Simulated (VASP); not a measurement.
Level of theory: PBE GGA, VASP's PBE PAW potentials (set 64) (plane waves; VASP).

VASP input:

KPOINTS:
```
Automatic mesh
0
Gamma
4 4 4
0 0 0
```

**INCAR**
```
# general
SYSTEM  = Ga8As5P3
PREC    = Accurate
ENCUT   = 400
LREAL   = Auto   # projection in real space or not
LASPH   = .TRUE.   # aspherical one-centre terms

# electronic loop
EDIFF   = 1E-6   # SCF stop (eV)
NELM    = 100
ALGO    = Normal   # blocked Davidson
LMAXMIX = 4

# smearing
ISMEAR  = 0
SIGMA   = 0.05

# functional
GGA     = PE

# output
LWAVE   = .TRUE.
LCHARG  = .FALSE.
```

File POSCAR:
```
Ga8As5P3
1
   -0.0010476308     5.6513558868     5.6513558868
    5.6503082560     0.0000000000     5.6503082560
    5.6503082560     5.6503082560     0.0000000000
Ga P As
8 3 5
Direct
  0.0052403711   0.9950478151   0.0046639987
  0.0052403711   0.9950478151   0.4950478151
  0.0070487902   0.4976504033   0.9976504033
  0.0052403711   0.5046639987   0.4950478151
  0.4923917619   0.0022046528   0.0027017927
  0.4996863679   0.0001045440   0.5001045440
  0.4923917619   0.5027017927   0.0027017927
  0.4923917619   0.5027017927   0.5022046528
  0.1250637112   0.1248529051   0.1250416919
  0.1250637112   0.6250416919   0.1250416919
  0.1250637112   0.6250416919   0.6248529051
  0.1246543736   0.1251152088   0.6251152088
  0.6251380472   0.1250407176   0.1247805177
  0.6251380472   0.1250407176   0.6250407176
  0.6251087939   0.6249637354   0.1249637354
  0.6251380472   0.6247805177   0.6250407176
```

POTCAR, in this order: Ga_d P As (PBE.64 set). Program: vasp_std.

Question: What will the output report for the number of irreducible k-points (NKPTS), largest plane-wave count, number of space-group operations, FFT grid (NGX, NGY, NGZ)?

Answer: 
The number of irreducible k-points (NKPTS) comes out as 13 and the largest plane-wave count comes out as 6620. The number of space-group operations is 6. The FFT grid (NGX, NGY, NGZ) is 54 × 54 × 54.
